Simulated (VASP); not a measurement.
Output of a VASP run:

OSZICAR:
```
       N       E                     dE             d eps       ncg     rms          rms(c)
DAV:   1     0.947012667594E+02    0.94701E+02   -0.99556E+03  8632   0.113E+03
DAV:   2    -0.219094217918E+02   -0.11661E+03   -0.11506E+03 10514   0.293E+02
DAV:   3    -0.241516878848E+02   -0.22423E+01   -0.22187E+01 11221   0.369E+01
DAV:   4    -0.241624684053E+02   -0.10781E-01   -0.10776E-01  9730   0.299E+00
DAV:   5    -0.241625650255E+02   -0.96620E-04   -0.96615E-04 11383   0.253E-01    0.187E+01
DAV:   6    -0.233983012599E+02    0.76426E+00   -0.88487E+00  9744   0.194E+01    0.400E+00
DAV:   7    -0.232335257400E+02    0.16478E+00   -0.14570E+00  9471   0.749E+00    0.385E+00
DAV:   8    -0.231976552754E+02    0.35870E-01   -0.13073E-01  9982   0.294E+00    0.446E-01
DAV:   9    -0.231969024395E+02    0.75284E-03   -0.26076E-03 10430   0.440E-01    0.263E-01
DAV:  10    -0.231968729029E+02    0.29537E-04   -0.92708E-04 10164   0.280E-01    0.606E-02
DAV:  11    -0.231968512164E+02    0.21686E-04   -0.38841E-04  9730   0.151E-01    0.441E-02
DAV:  12    -0.231968438866E+02    0.73298E-05   -0.32543E-05  9700   0.404E-02    0.127E-02
DAV:  13    -0.231968432771E+02    0.60950E-06   -0.26210E-06  7825   0.962E-03
   1 F= -.23196843E+02 E0= -.23196655E+02  d E =-.563989E-03
```

File OUTCAR:
```
------------------------ aborting loop because EDIFF is reached ----------------------------------------
  FORCE on cell =-STRESS in cart. coord.  units (eV):
  Direction    XX          YY          ZZ          XY          YZ          ZX
  --------------------------------------------------------------------------------------
  Total       -2.6912588     -2.3478570     -2.2802301      0.0000000      0.0000000      0.0000000
  in kB     -100.8260490    -87.9607498    -85.4271560      0.0000000      0.0000000      0.0000000
  external PRESSURE =     -91.4046516 kB  Pullay stress =       0.0000000 kB
  volume of cell :       42.77
      direct lattice vectors                 reciprocal lattice vectors
    -1.642056000  1.634161000  3.984286000     0.000000000  0.305967405  0.125492999
     1.642056000 -1.634161000  3.984286000     0.304496314  0.000000000  0.125492999
     1.642056000  1.634161000 -3.984286000     0.304496314  0.305967405  0.000000000
 POSITION                                       TOTAL-FORCE (eV/Angst)
 -----------------------------------------------------------------------------------
      0.00000      0.00000      5.29910         0.107476      0.000000     -0.105020
      0.00000      0.00000      2.66947         0.107476     -0.000000      0.105020
      0.02937      0.00000      0.00000        -0.214952      0.000000      0.000000
 -----------------------------------------------------------------------------------
    total drift:                                0.000036      0.000000      0.000000
  FREE ENERGIE OF THE ION-ELECTRON SYSTEM (eV)
  ---------------------------------------------------
  free  energy   TOTEN  =       -23.1968432771 eV

  energy  without entropy=      -23.1962792879  energy(sigma->0) =      -23.19665528
```
(Selected blocks of OUTCAR.)

**POSCAR**
```
MoSi2
1
   -1.6420560000     1.6341610000     3.9842860000
    1.6420560000    -1.6341610000     3.9842860000
    1.6420560000     1.6341610000    -3.9842860000
Si Mo
2 1
Direct
  0.6650000000   0.6650000000   0.0000000000
  0.3350000000   0.3350000000   0.0000000000
 -0.0000000000   0.0089420000   0.0089420000
```

### Question
Write an INCAR and KPOINTS that could have produced this output.

### Answer
This is not unique; one that fits is the input of the run itself, PBE GGA, plane waves, VASP's PBE PAW potentials (set 64).

File KPOINTS:
```
Automatic mesh
0
Gamma
12 12 12
0 0 0
```

### INCAR
```
SYSTEM = MoSi2
PREC = Accurate
ENCUT = 400
EDIFF = 1E-6
NELM = 100
ALGO = Normal
LREAL = .FALSE.
LASPH = .TRUE.
ISMEAR = 1
SIGMA = 0.1
GGA = PE
LMAXMIX = 4
LWAVE = .FALSE.
LCHARG = .FALSE.
ISIF = 2
```

POTCAR, in this order: Si Mo_sv (PBE.64 set). Program: vasp_std.

The compound is MoSi2 in the MoSi2 type structure. The cell was not relaxed at this level.
